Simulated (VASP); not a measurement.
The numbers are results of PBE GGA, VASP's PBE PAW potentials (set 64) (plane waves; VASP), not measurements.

A VASP calculation is set up with these files.

**INCAR**
```
EDIFF  =  1E-6
PREC  =  Accurate
SYSTEM  =  SiS2
ISMEAR  =  -1   ! Fermi-Dirac
ALGO  =  Normal
SIGMA  =  0.02
LREAL  =  .FALSE.
ENCUT  =  300
LWAVE  =  .FALSE.
GGA  =  PE   ! PBE
LCHARG  =  .FALSE.
LASPH  =  .TRUE.
ISIF  =  2
NELM  =  100   ! most electronic steps
```

### POSCAR
```
SiS2
1
   -2.9402330000     5.0224080000     2.8376100000
    2.9402330000    -5.0224080000     2.8376100000
    2.9402330000     5.0224080000    -2.8376100000
Si S
2 4
Direct
  0.7500000000   0.7500000000   0.0000000000
  0.2500000000   0.2500000000   0.0000000000
  0.8847500000   0.7985600000   0.6833100000
  0.1152500000   0.2014400000   0.3166900000
  0.6152500000   0.2985600000   0.9138100000
  0.3847500000   0.7014400000   0.0861900000
```

KPOINTS:
```
Automatic mesh
0
Gamma
 6 6 6
```

POTCAR, in this order: Si S (PBE.64 set). Program: vasp_std.

### Question
Estimate the energy per atom (σ→0), pressure, largest force.

### Answer

```json
{
  "energy per atom (σ→0)": "-5.218 eV/atom",
  "pressure": "-2.49 GPa",
  "largest_force": "0.02691 Ry/bohr"
}
```

OSZICAR:
```
...
DAV:   8    -0.313078933602E+02    0.19031E-02   -0.98674E-02  2152   0.177E+00    0.801E-01
DAV:   9    -0.313079345122E+02   -0.41152E-04   -0.40141E-03  2160   0.408E-01    0.393E-01
DAV:  10    -0.313080748350E+02   -0.14032E-03   -0.12498E-03  2180   0.195E-01    0.158E-01
DAV:  11    -0.313081495286E+02   -0.74694E-04   -0.15654E-04  2144   0.867E-02    0.620E-02
DAV:  12    -0.313081564370E+02   -0.69084E-05   -0.23963E-05  2636   0.252E-02    0.272E-02
DAV:  13    -0.313081637778E+02   -0.73408E-05   -0.13883E-05  2152   0.220E-02    0.201E-02
DAV:  14    -0.313081636572E+02    0.12058E-06   -0.63500E-07  1388   0.535E-03
   1 F= -.31308164E+02 E0= -.31308164E+02  d E =-.197778E-11
```

The structure is a scaled version of a computed database's SiS2 entry, not its equilibrium geometry; how it stands against other phases isn't given here. The cell was not relaxed at this level. The pressure includes Pulay stress from the low 300 eV cutoff, so it isn't converged with the basis.
